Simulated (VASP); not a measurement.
VASP 6.6.1, PBE single-point calculation, LaAs (distorted zincblende)

INCAR

```
LCHARG = .FALSE.
SIGMA = 0.02
ISIF = 2
LREAL = .FALSE.
ISMEAR = -1
NBANDS = 15
EDIFF = 1E-7
GGA = PE
ENCUT = 520
PREC = Accurate
LWAVE = .FALSE.
NSW = 0
LASPH = .TRUE.
IBRION = -1
NELM = 120
```

KPOINTS

```
KPOINTS created by Atomic Simulation Environment
0
Gamma
6 6 6
0 0 0
```

POSCAR

```
La As
 1.0000000000000000
    -0.0170000000000000    3.2894999999999999    3.3450000000000002
     3.4249999999999998   -0.0833000000000000    3.4113000000000002
     3.4049999999999998    3.3357000000000001   -0.0632000000000000
 La  As
   1   1
Cartesian
  3.3995932000000000  6.5725081599999999  3.2988410400000001
  1.7535966999999999  1.6291736900000000  1.6376249100000000
```

VASP ran with the recommended PBE PAW datasets (16 valence electrons in the cell).

Command

```
mpirun -np 1 vasp_std
```

OSZICAR

```
N       E                     dE             d eps       ncg     rms          rms(c)
DAV:   1     0.140830768925E+03    0.14083E+03   -0.55303E+03  3368   0.122E+03
DAV:   2     0.444404869262E+01   -0.13639E+03   -0.12572E+03  4388   0.185E+02
DAV:   3    -0.115993142139E+02   -0.16043E+02   -0.15737E+02  4762   0.107E+02
DAV:   4    -0.123679330644E+02   -0.76862E+00   -0.76597E+00  6293   0.183E+01
DAV:   5    -0.123926966344E+02   -0.24764E-01   -0.24753E-01  4452   0.307E+00    0.391E+00
DAV:   6    -0.117537073295E+02    0.63899E+00   -0.18660E+00  5208   0.547E+00    0.220E+00
DAV:   7    -0.116936089911E+02    0.60098E-01   -0.31086E-01  5844   0.288E+00    0.106E+00
DAV:   8    -0.117059594372E+02   -0.12350E-01   -0.57416E-02  5904   0.211E+00    0.325E-01
DAV:   9    -0.117082042953E+02   -0.22449E-02   -0.13096E-02  6570   0.119E+00    0.135E-01
DAV:  10    -0.117080232469E+02    0.18105E-03   -0.23178E-03  4914   0.311E-01    0.695E-02
DAV:  11    -0.117082289348E+02   -0.20569E-03   -0.32391E-04  4634   0.102E-01    0.964E-03
DAV:  12    -0.117082402490E+02   -0.11314E-04   -0.25259E-05  4956   0.366E-02    0.503E-03
DAV:  13    -0.117082436582E+02   -0.34092E-05   -0.88331E-06  5373   0.201E-02    0.173E-03
DAV:  14    -0.117082438059E+02   -0.14768E-06   -0.97626E-07  5648   0.960E-03    0.608E-04
DAV:  15    -0.117082438900E+02   -0.84129E-07   -0.76333E-08  3692   0.189E-03
   1 F= -.11708244E+02 E0= -.11708244E+02  d E =-.700097E-12
```

From OUTCAR

```
k-points           NKPTS =    112   k-points in BZ     NKDIM =    112   number of bands    NBANDS=     15

   NELECT =      16.0000    total number of electrons

   dimension x,y,z NGX =    36 NGY =   36 NGZ =   36
   dimension x,y,z NGXF=    72 NGYF=   72 NGZF=   72

  energy-cutoff  :      520.00
  volume of cell :       78.28
      direct lattice vectors                 reciprocal lattice vectors
    -0.017000000  3.289500000  3.345000000    -0.145298085  0.151150572  0.149572534
     3.425000000 -0.083300000  3.411300000     0.145195938 -0.145487685  0.143811681
     3.405000000  3.335700000 -0.063200000     0.146911555  0.147096882 -0.143909625

 k-points in reciprocal lattice and weights: KPOINTS created by Atomic Simulation Env
   0.00000000  0.00000000  0.00000000       0.005
   0.16666667 -0.00000000  0.00000000       0.009
   0.33333333 -0.00000000  0.00000000       0.009
   0.50000000  0.00000000  0.00000000       0.005
   0.00000000  0.16666667  0.00000000       0.009
   0.16666667  0.16666667 -0.00000000       0.009
   0.33333333  0.16666667  0.00000000       0.009
   0.50000000  0.16666667  0.00000000       0.009
   ...

 E-fermi :   3.7798

 k-point     1 :       0.0000    0.0000    0.0000
  band No.  band energies     occupation
      1     -28.8367      2.00000
      2     -12.5148      2.00000
      3     -12.5046      2.00000
      4     -12.5026      2.00000
      5      -5.7447      2.00000
      6       2.0316      2.00000
      7       2.1023      2.00000
      8       2.1786      2.00000
      9       4.8276      0.00000
     10       5.8806      0.00000
     11       5.8891      0.00000
     12       5.9102      0.00000
     13       6.0341      0.00000
     14       6.0377      0.00000
     15       6.0514      0.00000

 k-point     2 :       0.1667   -0.0000    0.0000
  band No.  band energies     occupation
      1     -28.8337      2.00000
      2     -12.5741      2.00000
      3     -12.5217      2.00000
      4     -12.5119      2.00000
      5      -5.6141      2.00000
      6       1.9402      2.00000
      7       2.1559      2.00000
      8       2.2319      2.00000
      9       5.2761      0.00000
     10       5.7701      0.00000
     11       5.8055      0.00000
     12       5.8831      0.00000
     13       5.9892      0.00000
     14       6.0036      0.00000
     15       6.0426      0.00000

 k-point     3 :       0.3333   -0.0000    0.0000
  band No.  band energies     occupation
      1     -28.8276      2.00000
      2     -12.7068      2.00000
      3     -12.5380      2.00000
      4     -12.5273      2.00000
      5      -5.3734      2.00000
      6       1.9344      2.00000
      7       2.3230      2.00000
      8       2.4291      2.00000
      9       5.5755      0.00000
     10       5.7127      0.00000
     11       5.7507      0.00000
     12       5.8552      0.00000
     13       5.9964      0.00000
     14       6.0007      0.00000
     15       6.0457      0.00000

 k-point     4 :       0.5000    0.0000    0.0000
  band No.  band energies     occupation
      1     -28.8246      2.00000
      2     -12.7702      2.00000
      3     -12.5464      2.00000
      4     -12.5348      2.00000
      5      -5.2644      2.00000
      6       2.1138      2.00000
      7       2.3780      2.00000
      8       2.5151      2.00000
      9       5.5925      0.00000
     10       5.7539      0.00000
     11       5.7670      0.00000
     12       5.7944      0.00000
     13       6.0054      0.00000
     14       6.0081      0.00000
     15       6.0474      0.00000

 k-point     5 :       0.0000    0.1667    0.0000
  band No.  band energies     occupation
      1     -28.8343      2.00000
      2     -12.5675      2.00000
      3     -12.5201      2.00000
      4     -12.5091      2.00000
      5      -5.6257      2.00000
      6       1.9056      2.00000
      7       2.1579      2.00000
      8       2.2605      2.00000
      9       5.2563      0.00000
     10       5.7795      0.00000
     11       5.8483      0.00000
     12       5.8670      0.00000
     13       5.9900      0.00000
     14       5.9977      0.00000
     15       6.0525      0.00000

 k-point     6 :       0.1667    0.1667   -0.0000
  band No.  band energies     occupation
      1     -28.8329      2.00000
      2     -12.5814      2.00000
      3     -12.5303      2.00000
      4     -12.5214      2.00000
      5      -5.5687      2.00000
      6       1.7507      2.00000
      7       2.2945      2.00000
      8       2.3573      2.00000
      9       5.3065      0.00000
     10       5.5137      0.00000
     11       5.9129      0.00000
     12       5.9249      0.00000
     13       5.9317      0.00000
     14       6.0540      0.00000
     15       6.0601      0.00000

 k-point     7 :       0.3333    0.1667    0.0000
  band No.  band energies     occupation
      1     -28.8277      2.00000
      2     -12.6879      2.00000
      3     -12.5498      2.00000
      4     -12.5363      2.00000
      5      -5.3585      2.00000
      6       1.6870      2.00000
      7       2.4890      2.00000
      8       2.5682      2.00000
      9       5.2148      0.00000
     10       5.6752      0.00000
     11       5.8401      0.00000
     12       5.9060      0.00000
     13       5.9646      0.00000
     14       6.0262      0.00000
     15       6.0661      0.00000

 k-point     8 :       0.5000    0.1667    0.0000
  band No.  band energies     occupation
      1     -28.8238      2.00000
      2     -12.7591      2.00000
      3     -12.5627      2.00000
      4     -12.5550      2.00000
      5      -5.2150      2.00000
      6       1.9763      2.00000
      7       2.4717      2.00000
      8       2.6725      2.00000
      9       5.3385      0.00000
     10       5.7356      0.00000
     11       5.7933      0.00000
     12       5.8542      0.00000
     13       5.9835      0.00000
     14       6.0152      0.00000
     15       6.0695      0.00000

 k-point     9 :      -0.3333    0.1667   -0.0000
  band No.  band energies     occupation
      1     -28.8251      2.00000
      2     -12.7275      2.00000
      3     -12.5720      2.00000
      4     -12.5440      2.00000
      5      -5.2625      2.00000
      6       2.0673      2.00000
      7       2.2825      2.00000
      8       2.5764      2.00000
      9       5.5160      0.00000
     10       5.6620      0.00000
     11       5.8203      0.00000
     12       5.8544      0.00000
     13       5.9898      0.00000
     14       6.0004      0.00000
     15       6.0749      0.00000

 k-point    10 :      -0.1667    0.1667   -0.0000
  band No.  band energies     occupation
      1     -28.8304      2.00000
      2     -12.6311      2.00000
      3     -12.5487      2.00000
      4     -12.5248      2.00000
      5      -5.4636      2.00000
      6       1.8255      2.00000
      7       2.2942      2.00000
      8       2.3597      2.00000
      9       5.5454      0.00000
     10       5.6124      0.00000
     11       5.7780      0.00000
     12       5.9186      0.00000
     13       5.9590      0.00000
     14       6.0093      0.00000
     15       6.0721      0.00000

 k-point    11 :       0.0000    0.3333   -0.0000
  band No.  band energies     occupation
      1     -28.8293      2.00000
      2     -12.6855      2.00000
      3     -12.5335      2.00000
      4     -12.5220      2.00000
      5      -5.4028      2.00000
      6       1.8768      2.00000
      7       2.3367      2.00000
      8       2.4076      2.00000
      9       5.5702      0.00000
     10       5.7204      0.00000
     11       5.7964      0.00000
     12       5.8504      0.00000
     13       5.9921      0.00000
     14       5.9975      0.00000
     15       6.0550      0.00000

 k-point    12 :       0.1667    0.3333    0.0000
  band No.  band energies     occupation
      1     -28.8288      2.00000
      2     -12.6644      2.00000
      3     -12.5465      2.00000
      4     -12.5426      2.00000
      5      -5.3779      2.00000
      6       1.6850      2.00000
      7       2.4615      2.00000
      8       2.5541      2.00000
      9       5.2581      0.00000
     10       5.6772      0.00000
     11       5.8497      0.00000
     12       5.9097      0.00000
     13       5.9594      0.00000
     14       6.0254      0.00000
     15       6.0726      0.00000

 k-point    13 :       0.3333    0.3333    0.0000
  band No.  band energies     occupation
      1     -28.8253      2.00000
      2     -12.7202      2.00000
      3     -12.5681      2.00000
      4     -12.5568      2.00000
      5      -5.2387      2.00000
      6       1.4420      2.00000
      7       2.8258      2.00000
      8       2.9110      2.00000
      9       4.7909      0.00000
     10       5.7598      0.00000
     11       5.8596      0.00000
     12       5.9366      0.00000
     13       5.9439      0.00000
     14       6.0581      0.00000
     15       6.0967      0.00000

 ...

  Total        0.1903068      0.2071781      0.1955449      0.4972042      0.2196538     -0.3151866
  in kB        3.8951012      4.2404149      4.0023127     10.1765204      4.4957612     -6.4510770
  external PRESSURE =       4.0459429 kB  Pullay stress =       0.0000000 kB

 POSITION                                       TOTAL-FORCE (eV/Angst)
 -----------------------------------------------------------------------------------
      3.39959      6.57251      3.29884        -0.040585      0.212565     -0.323899
      1.75360      1.62917      1.63762         0.040585     -0.212565      0.323899
 -----------------------------------------------------------------------------------
    total drift:                               -0.000103     -0.000239      0.000172

  FREE ENERGIE OF THE ION-ELECTRON SYSTEM (eV)
  ---------------------------------------------------
  free  energy   TOTEN  =       -11.7082438900 eV

  energy  without entropy=      -11.7082438900  energy(sigma->0) =      -11.70824389
```

```json
{
  "gap between bands v and c on the k mesh": "1.40 eV",
  "least direct gap on the k mesh": "1.40 eV",
  "pressure": "0.4 GPa",
  "largest force": "0.39 eV/Å"
}
```

Band v is the last that the valence electrons fill when counted band by band, and c is the next.

The run took about 2.7 min on one core of a shared host (Intel Xeon Platinum 8488C) and held 0.33 GiB at most.
